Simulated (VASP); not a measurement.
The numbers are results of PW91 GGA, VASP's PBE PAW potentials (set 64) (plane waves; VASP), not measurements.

Input for VASP

**INCAR**
```
SYSTEM = Mg3Sb2
PREC = Accurate; ENCUT = 520; LREAL = F
LASPH = T
EDIFF = 1E-7; NELM = 100; ALGO = Normal
LMAXMIX = 4
ISMEAR = 0; SIGMA = 0.05
GGA = 91
IBRION = 2; NSW = 30; ISIF = 4
EDIFFG = -0.01
LWAVE = F; LCHARG = F
```

**POSCAR**
```
Mg3Sb2
1
    2.3233902305    -4.0242300897     0.0000000000
    2.3233902305     4.0242300897     0.0000000000
    0.0000000000     0.0000000000     7.3372503895
Mg Sb
3 2
Direct
  0.0000000000   1.0000000000   1.0000000000
  0.3333330000   0.6666670000   0.6334185889
  0.6666670000   0.3333330000   0.3665814111
  0.3333330000   0.6666670000   0.2265564142
  0.6666670000   0.3333330000   0.7734435858
```

**KPOINTS**
```
Automatic mesh
0
Gamma
6 6 3
0 0 0
```

POTCAR, in this order: Mg Sb (PBE.64 set). Program: vasp_std.

What VASP printed:

File OSZICAR:
```
       N       E                     dE             d eps       ncg     rms          rms(c)
DAV:   1     0.484447978559E+02    0.48445E+02   -0.51538E+03   408   0.995E+02
DAV:   2    -0.109975951766E+02   -0.59442E+02   -0.55241E+02   488   0.137E+02
DAV:   3    -0.152431994037E+02   -0.42456E+01   -0.40807E+01   520   0.382E+01
DAV:   4    -0.153237586080E+02   -0.80559E-01   -0.80444E-01   488   0.570E+00
DAV:   5    -0.153250276699E+02   -0.12691E-02   -0.12690E-02   496   0.890E-01    0.442E+00
DAV:   6    -0.148024364841E+02    0.52259E+00   -0.76057E-01   468   0.399E+00    0.268E+00
DAV:   7    -0.147011007329E+02    0.10134E+00   -0.48951E-01   496   0.332E+00    0.103E+00
DAV:   8    -0.147002883643E+02    0.81237E-03   -0.22686E-02   452   0.952E-01    0.506E-02
DAV:   9    -0.147002570118E+02    0.31353E-04   -0.66748E-04   500   0.192E-01    0.285E-02
DAV:  10    -0.147003034520E+02   -0.46440E-04   -0.87693E-05   448   0.618E-02    0.979E-03
DAV:  11    -0.147003134710E+02   -0.10019E-04   -0.15744E-05   472   0.250E-02    0.612E-03
DAV:  12    -0.147003142448E+02   -0.77387E-06   -0.42015E-06   492   0.112E-02    0.316E-03
DAV:  13    -0.147003143156E+02   -0.70771E-07   -0.40321E-07   440   0.399E-03
   1 F= -.14700314E+02 E0= -.14700287E+02  d E =-.147003E+02
       N       E                     dE             d eps       ncg     rms          rms(c)
DAV:   1    -0.147009125439E+02   -0.59830E-03   -0.81865E-03   452   0.539E-01    0.341E-02
DAV:   2    -0.147008759588E+02    0.36585E-04   -0.29973E-04   496   0.106E-01    0.203E-02
DAV:   3    -0.147008415280E+02    0.34431E-04   -0.84947E-05   492   0.484E-02    0.232E-03
DAV:   4    -0.147008420217E+02   -0.49372E-06   -0.52470E-06   456   0.136E-02    0.195E-03
DAV:   5    -0.147008420204E+02    0.12984E-08   -0.50188E-08   300   0.198E-03
   2 F= -.14700842E+02 E0= -.14700825E+02  d E =-.527705E-03
       N       E                     dE             d eps       ncg     rms          rms(c)
DAV:   1    -0.147018475667E+02   -0.10055E-02   -0.73597E-02   448   0.162E+00    0.103E-01
DAV:   2    -0.147015063274E+02    0.34124E-03   -0.27060E-03   488   0.317E-01    0.609E-02
DAV:   3    -0.147011892223E+02    0.31711E-03   -0.77140E-04   488   0.146E-01    0.708E-03
DAV:   4    -0.147011936559E+02   -0.44336E-05   -0.48087E-05   452   0.410E-02    0.582E-03
DAV:   5    -0.147011936997E+02   -0.43721E-07   -0.55462E-07   476   0.604E-03
   3 F= -.14701194E+02 E0= -.14701190E+02  d E =-.879384E-03
       N       E                     dE             d eps       ncg     rms          rms(c)
DAV:   1    -0.147013479010E+02   -0.15425E-03   -0.69871E-03   452   0.498E-01    0.316E-02
DAV:   2    -0.147013145595E+02    0.33341E-04   -0.25644E-04   480   0.976E-02    0.189E-02
DAV:   3    -0.147012835905E+02    0.30969E-04   -0.74415E-05   492   0.452E-02    0.208E-03
DAV:   4    -0.147012840338E+02   -0.44331E-06   -0.45779E-06   448   0.127E-02    0.179E-03
DAV:   5    -0.147012840449E+02   -0.11098E-07   -0.44431E-08   296   0.185E-03
   4 F= -.14701284E+02 E0= -.14701278E+02  d E =-.969729E-03
       N       E                     dE             d eps       ncg     rms          rms(c)
DAV:   1    -0.147013826183E+02   -0.98585E-04   -0.27502E-03   436   0.330E-01    0.139E-02
DAV:   2    -0.147013826183E+02    0.85720E-10   -0.13727E-04   456   0.764E-02    0.744E-03
DAV:   3    -0.147013787928E+02    0.38254E-05   -0.10584E-05   500   0.198E-02    0.259E-03
DAV:   4    -0.147013786429E+02    0.14997E-06   -0.18635E-06   452   0.851E-03    0.109E-03
DAV:   5    -0.147013786337E+02    0.91516E-08   -0.23147E-07   376   0.281E-03
   5 F= -.14701379E+02 E0= -.14701373E+02  d E =-.945888E-04
```

### OUTCAR
```
------------------------ aborting loop because EDIFF is reached ----------------------------------------
  FORCE on cell =-STRESS in cart. coord.  units (eV):
  Direction    XX          YY          ZZ          XY          YZ          ZX
  --------------------------------------------------------------------------------------
  Total       -0.9850829     -0.9850829     -1.0155022      0.0000000      0.0000000     -0.0000000
  in kB      -11.5031041    -11.5031049    -11.8583194      0.0000000      0.0000000     -0.0000000
  external PRESSURE =     -11.6215095 kB  Pullay stress =       0.0000000 kB
  volume of cell :      137.20
      direct lattice vectors                 reciprocal lattice vectors
     2.318732928 -4.016163389  0.000000000     0.215635011 -0.124496927 -0.000000000
     2.318732928  4.016163389 -0.000000000     0.215635011  0.124496927  0.000000000
     0.000000000 -0.000000000  7.366754560    -0.000000000  0.000000000  0.135744987
 POSITION                                       TOTAL-FORCE (eV/Angst)
 -----------------------------------------------------------------------------------
      0.00000     -0.00000      7.36675         0.000000     -0.000000      0.000000
      2.31873      1.33872      4.66269         0.000000      0.000000     -0.009363
      2.31873     -1.33872      2.70407         0.000000     -0.000000      0.009363
      2.31873      1.33872      1.67886         0.000000     -0.000000      0.006324
      2.31873     -1.33872      5.68790        -0.000000      0.000000     -0.006324
 -----------------------------------------------------------------------------------
    total drift:                               -0.000000      0.000000      0.000000
  FREE ENERGIE OF THE ION-ELECTRON SYSTEM (eV)
  ---------------------------------------------------
  free  energy   TOTEN  =       -14.7013786337 eV

  energy  without entropy=      -14.7013671895  energy(sigma->0) =      -14.70137291

 reached required accuracy - stopping structural energy minimisation
```
(Selected blocks of OUTCAR.)

### CONTCAR
```
Mg3Sb2
   1.00000000000000
     2.3187329280176012   -4.0161633890385229    0.0000000000000000
     2.3187329280176012    4.0161633890385229   -0.0000000000000000
     0.0000000000000000   -0.0000000000000000    7.3667545601746980
  Mg              Sb
     3     2
Direct
     0.0000000000000000    0.0000000000000000    1.0000000000000000
     0.3333330000000032    0.6666669999999968    0.6329365472030415
     0.6666669999999968    0.3333330000000032    0.3670634527969586
     0.3333330000000032    0.6666669999999968    0.2278964098242230
     0.6666669999999968    0.3333330000000032    0.7721035901757770
```

OUTCAR:
```
 val. band max:        4.0432615570   @ k =   0.0000   0.0000   0.0000

 cond. band min:       4.2620753653   @ k =   0.5000   0.0000   0.3333


 Fermi energy:         4.1422087682

 k-point     1 :       0.0000    0.0000    0.0000
  band No.  band energies     occupation
      1      -5.9925      2.00000
      2      -4.8602      2.00000
      3      -0.6497      2.00000
      4       3.0353      2.00000
      5       3.0353      2.00000
      6       3.6928      2.00000
      7       3.6928      2.00000
      8       4.0433      1.99487
      9       4.9576      0.00000
     10       5.2426      0.00000
     11       7.1094      0.00000
     12       7.1094      0.00000

 k-point     2 :       0.1667    0.0000    0.0000
  band No.  band energies     occupation
      1      -5.8154      2.00000
      2      -4.7607      2.00000
      3      -0.4192      2.00000
      4       1.6903      2.00000
      5       2.4071      2.00000
      6       2.6130      2.00000
      7       3.6384      2.00000
      8       3.7931      2.00000
      9       5.6905      0.00000
     10       6.0993      0.00000
     11       6.9336      0.00000
     12       7.3790      0.00000

 k-point     3 :       0.3333    0.0000    0.0000
  band No.  band energies     occupation
      1      -5.3544      2.00000
      2      -4.5869      2.00000
      3       0.0813      2.00000
      4       0.3409      2.00000
      5       1.0283      2.00000
      6       2.0898      2.00000
      7       2.8762      2.00000
      8       3.3541      2.00000
      9       4.7842      0.00000
     10       6.1141      0.00000
     11       6.5046      0.00000
     12       7.0864      0.00000

 k-point     4 :       0.5000    0.0000    0.0000
  band No.  band energies     occupation
      1      -4.9775      2.00000
      2      -4.5952      2.00000
      3      -0.4210      2.00000
      4       0.4319      2.00000
      5       0.9839      2.00000
      6       1.8914      2.00000
...
```

Unless said otherwise, spin-orbit coupling is left out, though it shifts the bands of the heavy elements here.

The compound is Mg3Sb2 in the a-la2o3 structure. This cell is one point of a volume scan, at 1.03 of the reference volume. Symmetry was kept, so distortions that lower it aren't found.
